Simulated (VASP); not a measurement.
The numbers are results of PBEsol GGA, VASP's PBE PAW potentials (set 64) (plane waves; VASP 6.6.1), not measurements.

VASP input:

### KPOINTS
```
k-points along high-symmetry lines
12
Line-mode
Reciprocal
  0.000000   0.000000   0.000000 ! GAMMA
  0.500000   0.500000   0.500000 ! T

  0.500000   0.500000   0.500000 ! T
  0.812500   0.187500   0.500000 ! H_2

  0.500000  -0.187500   0.187500 ! H_0
  0.500000   0.000000  -0.000000 ! L

  0.500000   0.000000  -0.000000 ! L
  0.000000   0.000000   0.000000 ! GAMMA

  0.000000   0.000000   0.000000 ! GAMMA
  0.343750  -0.343750  -0.000000 ! S_0

  0.656250  -0.000000   0.343750 ! S_2
  0.500000   0.000000   0.500000 ! F

  0.500000   0.000000   0.500000 ! F
  0.000000   0.000000   0.000000 ! GAMMA
```

### INCAR
```
SYSTEM = FeO
PREC = Accurate; ENCUT = 520; LREAL = .FALSE.
LASPH = .TRUE.; ICHARG = 11
EDIFF = 1E-7; NELM = 100; ALGO = Normal
LMAXMIX = 4
ISMEAR = 0; SIGMA = 0.05
GGA = PS
MAGMOM = 3.3 -3.3 2*0.0
ISPIN = 2
LWAVE = .FALSE.; LCHARG = .FALSE.; LORBIT = 11
```

POSCAR:
```
FeO
1.0
  4.4524030721   2.4698917461   2.4698917461
  2.4698917461   4.4524030721   2.4698917461
  2.4698917461   2.4698917461   4.4524030721
Fe O
2 2
Cart
  0.0000000000   0.0000000000   0.0000000000
  4.6960932822   4.6960932822   4.6960932822
  2.3480466411   2.3480466411   2.3480466411
  7.0441399232   7.0441399232   7.0441399232
```

POTCAR, in this order: Fe O (PBE.64 set). Program: vasp_std. Read from the step before: CHGCAR.

Output of the run:

File OSZICAR:
```
       N       E                     dE             d eps       ncg     rms          rms(c)
DAV:   1     0.222711978759E+03    0.22271E+03   -0.14334E+04  6104   0.197E+03
DAV:   2    -0.932813777507E+00   -0.22364E+03   -0.21630E+03  6154   0.395E+02
DAV:   3    -0.291298630650E+02   -0.28197E+02   -0.26206E+02  8342   0.144E+02
DAV:   4    -0.306256278036E+02   -0.14958E+01   -0.14596E+01  7078   0.326E+01
DAV:   5    -0.306677585205E+02   -0.42131E-01   -0.42047E-01  7732   0.494E+00
DAV:   6    -0.306688215429E+02   -0.10630E-02   -0.10624E-02  7480   0.746E-01
DAV:   7    -0.306688505794E+02   -0.29036E-04   -0.29033E-04  8092   0.101E-01
DAV:   8    -0.306688513467E+02   -0.76735E-06   -0.76735E-06  6968   0.136E-02
DAV:   9    -0.306688513770E+02   -0.30254E-07   -0.30299E-07  4370   0.225E-03
   1 F= -.30668851E+02 E0= -.30665399E+02  d E =-.690451E-02  mag=     0.0000
```

File OUTCAR:
```



 magnetization (x)

# of ion       s       p       d       tot
------------------------------------------
    1        0.006  -0.008   3.317   3.316
    2       -0.006   0.008  -3.317  -3.316
    3        0.000   0.000   0.000   0.000
    4        0.000   0.000   0.000   0.000
--------------------------------------------------
tot          0.000   0.000   0.000   0.000
```
(Selected blocks of OUTCAR.)

File OUTCAR:
```
 val. band max:        6.6551344478   @ k =   0.6278   0.0000   0.3722

 cond. band min:       6.6602099396   @ k =   0.1364   0.0000   0.1364



 spin component 1

 k-point     1 :       0.0000    0.0000    0.0000
  band No.  band energies     occupation
      1     -14.1982      1.00000
      2     -13.1726      1.00000
      3      -2.5631      1.00000
      4       1.1887      1.00000
      5       1.1887      1.00000
      6       2.1869      1.00000
      7       3.0606      1.00000
      8       3.5637      1.00000
      9       3.5637      1.00000
     10       3.5643      1.00000
     11       3.5643      1.00000
     12       4.6646      1.00000
     13       4.6647      1.00000
     14       6.0961      1.00000
     15       6.7510      0.00371
     16       6.7511      0.00371
     17       8.0306      0.00000
     18       8.5829      0.00000

 k-point     2 :       0.0455    0.0455    0.0455
  band No.  band energies     occupation
      1     -14.1937      1.00000
      2     -13.1787      1.00000
      3      -2.5466      1.00000
      4       1.1934      1.00000
      5       1.1934      1.00000
      6       2.1136      1.00000
      7       3.1050      1.00000
      8       3.5146      1.00000
      9       3.5146      1.00000
     10       3.5847      1.00000
     11       3.5847      1.00000
     12       4.6949      1.00000
     13       4.6949      1.00000
     14       6.1034      1.00000
     15       6.7501      0.00403
     16       6.7501      0.00402
     17       8.0536      0.00000
     18       8.5765      0.00000

 k-point     3 :       0.0909    0.0909    0.0909
  band No.  band energies     occupation
      1     -14.1802      1.00000
      2     -13.1968      1.00000
      3      -2.4971      1.00000
      4       1.2073      1.00000
      5       1.2073      1.00000
      6       1.9284      1.00000
      7       3.2051      1.00000
      8       3.4293      1.00000
...
```

The density is held fixed in this step, so its total energy and stress have no physical meaning.

The compound is FeO in the rock salt, AFM-II order structure. It was relaxed first, which changed the volume by -9 %.
